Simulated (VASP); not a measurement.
Level of theory: PBE GGA, VASP's PBE PAW potentials (set 64) (plane waves; VASP 6.6.1).

The input files of a VASP run:

INCAR:
```
LCHARG = .FALSE.
ISMEAR = 1   # Methfessel-Paxton
NELM = 100   # most electronic steps
ENCUT = 400   # plane-wave cut-off (eV)
ISIF = 2   # forces and stress, cell fixed
SIGMA = 0.1   # width (eV)
PREC = Single
LASPH = .TRUE.
LREAL = .FALSE.   # projection in real space or not
LWAVE = .FALSE.
SYSTEM = Ag
LMAXMIX = 4   # l cut-off of mixed one-centre charges
EDIFF = 1E-6   # SCF stop (eV)
ALGO = Normal   # blocked Davidson
GGA = PE   # PBE
```

### KPOINTS
```
Automatic mesh
0
Gamma
14 14 14
0 0 0
```

POSCAR:
```
Ag
1
    0.0000000000     2.0992770000     2.0088190000
    2.0882910000     0.0000000000     2.0088190000
    2.0882910000     2.0992770000     0.0000000000
Ag
1
Direct
  0.0000000000   0.0000000000   0.0000000000
```

POTCAR, in this order: Ag (PBE.64 set). Program: vasp_std.

The run wrote:

File OSZICAR:
```
       N       E                     dE             d eps       ncg     rms          rms(c)
DAV:   1     0.336976048297E+02    0.33698E+02   -0.48855E+03  8529   0.876E+02
DAV:   2    -0.269464935096E+01   -0.36392E+02   -0.34353E+02  7880   0.176E+02
DAV:   3    -0.295996972465E+01   -0.26532E+00   -0.26526E+00  8914   0.182E+01
DAV:   4    -0.296048616979E+01   -0.51645E-03   -0.51644E-03  8411   0.751E-01
DAV:   5    -0.296048990540E+01   -0.37356E-05   -0.37356E-05  8533   0.581E-02    0.480E+00
DAV:   6    -0.272451176952E+01    0.23598E+00   -0.11418E+00  7865   0.115E+01    0.317E+00
DAV:   7    -0.271750779748E+01    0.70040E-02   -0.79539E-03  8366   0.963E-01    0.180E+00
DAV:   8    -0.271485488865E+01    0.26529E-02   -0.66647E-04  7910   0.256E-01    0.652E-02
DAV:   9    -0.271486348296E+01   -0.85943E-05   -0.69391E-06  8921   0.247E-02    0.136E-02
DAV:  10    -0.271487016327E+01   -0.66803E-05   -0.37010E-06  8395   0.238E-02    0.550E-03
DAV:  11    -0.271486983329E+01    0.32998E-06   -0.78786E-08  4054   0.306E-03
   1 F= -.27148698E+01 E0= -.27148293E+01  d E =-.121615E-03
```

**OUTCAR**
```
------------------------ aborting loop because EDIFF is reached ----------------------------------------
  FORCE on cell =-STRESS in cart. coord.  units (eV):
  Direction    XX          YY          ZZ          XY          YZ          ZX
  --------------------------------------------------------------------------------------
  Total        0.0722833      0.0492533      0.1740633      0.0000000      0.0000000      0.0000000
  in kB        6.5753200      4.4803770     15.8338419      0.0000000      0.0000000      0.0000000
  external PRESSURE =       8.9631796 kB  Pullay stress =       0.0000000 kB
  volume of cell :       17.61
      direct lattice vectors                 reciprocal lattice vectors
     0.000000000  2.099277000  2.008819000    -0.239430233  0.238177239  0.248902465
     2.088291000  0.000000000  2.008819000     0.239430233 -0.238177239  0.248902465
     2.088291000  2.099277000  0.000000000     0.239430233  0.238177239 -0.248902465
 POSITION                                       TOTAL-FORCE (eV/Angst)
 -----------------------------------------------------------------------------------
      0.00000      0.00000      0.00000         0.000000     -0.000000      0.000000
 -----------------------------------------------------------------------------------
    total drift:                                0.000000      0.000000      0.000000
  FREE ENERGIE OF THE ION-ELECTRON SYSTEM (eV)
  ---------------------------------------------------
  free  energy   TOTEN  =        -2.7148698333 eV

  energy  without entropy=       -2.7147482179  energy(sigma->0) =       -2.71482929
```
(Selected blocks of OUTCAR.)

### OUTCAR
```
 val. band max:        7.8907347394   @ k =   0.2857   0.5000   0.1429

 cond. band min:       7.9263130531   @ k =   0.5000   0.0000   0.0714


 Fermi energy:         7.9253844771

 k-point     1 :       0.0000    0.0000    0.0000
  band No.  band energies     occupation
      1       0.4556      2.00000
      2       3.2063      2.00000
      3       3.2399      2.00000
      4       3.4604      2.00000
      5       4.1447      2.00000
      6       4.3928      2.00000
      7      23.9650      0.00000
      8      27.1309      0.00000
      9      27.1913      0.00000

 k-point     2 :       0.0714    0.0000    0.0000
  band No.  band energies     occupation
      1       0.6106      2.00000
      2       3.2103      2.00000
      3       3.2691      2.00000
      4       3.4756      2.00000
      5       4.1354      2.00000
      6       4.3722      2.00000
      7      23.9554      0.00000
      8      26.0582      0.00000
      9      27.2116      0.00000

 k-point     3 :       0.1429    0.0000   -0.0000
  band No.  band energies     occupation
      1       1.0445      2.00000
      2       3.1876      2.00000
      3       3.3554      2.00000
      4       3.5413      2.00000
      5       4.1409      2.00000
      6       4.3364      2.00000
      7      22.8459      0.00000
      8      24.8568      0.00000
      9      27.3004      0.00000

 k-point     4 :       0.2143    0.0000   -0.0000
  band No.  band energies     occupation
      1       1.5986      2.00000
      2       3.3038      2.00000
      3       3.3977      2.00000
      4       3.6021      2.00000
      5       4.2513      2.00000
      6       4.3636      2.00000
      7      20.2683      0.00000
      8      24.6446      0.00000
      9      27.2209      0.00000

 k-point     5 :       0.2857    0.0000    0.0000
  band No.  band energies     occupation
      1       1.8945      2.00000
      2       3.3463      2.00000
      3       3.5740      2.00000
...
```

The compound is Ag in the fcc structure. The cell was not relaxed at this level, and it is strained from cubic to face-centred orthorhombic (Fmmm). The run is one of a series of settings (PREC = Single against the base run), some of them coarse on purpose.
